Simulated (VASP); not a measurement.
Consider the following.

```
CELL_PARAMETERS angstrom
      6.18102     0.00000     0.00000
      0.00000     6.18102     0.00000
      0.00000     0.00000     6.18102
ATOMIC_POSITIONS crystal
  Cs 0.00000 0.00000 0.00000
  Sn 0.50000 0.50000 0.50000
  I  0.50000 0.00000 0.50000
  I  0.00000 0.50000 0.50000
  I  0.50000 0.50000 0.00000
```

All values below come from r2SCAN meta-GGA, VASP's PBE PAW potentials (set 64) (plane waves; VASP). Numerical set-up: 520 eV cut-off, 4×4×4 Γ-centred mesh, tetrahedra with Blöchl corrections, potentials Cs_sv Sn_d I.

Unless said otherwise, spin-orbit coupling is left out, though it shifts the bands of the heavy elements here.

Problem. Tabulate the total density of states (states/eV per cell) against energy (eV; zero at the valence-band maximum or, without a gap, the Fermi level).

Solution. 
```tsv
E (eV)	DOS (states/eV)
-9.95	0.00
-9.65	38.2
-9.24	0.00
-8.93	0.04
-8.52	0.88
-8.21	1.78
-7.80	1.66
-7.49	0.95
-7.19	0.31
-6.78	0.06
-6.47	0.00
-6.06	0.00
-5.75	0.00
-5.34	0.00
-5.03	3.44
-4.62	2.72
-4.32	2.84
-4.01	4.19
-3.60	3.89
-3.29	3.79
-2.88	6.24
-2.57	11.3
-2.16	3.31
-1.86	1.52
-1.55	1.21
-1.14	0.70
-0.83	0.24
-0.42	0.05
-0.11	0.00
0.30	0.00
0.60	0.59
1.01	1.24
1.32	1.30
1.63	1.28
2.04	1.25
2.34	1.24
2.75	3.91
3.06	2.84
3.47	2.51
3.78	5.55
```
Within 2 eV below the valence-band maximum the largest weight inside VASP's projection spheres is I p, then Sn s.

The compound is CsSnI3 in the cubic perovskite structure, the ideal cubic form; the compound distorts at low or room temperature. It was relaxed first.
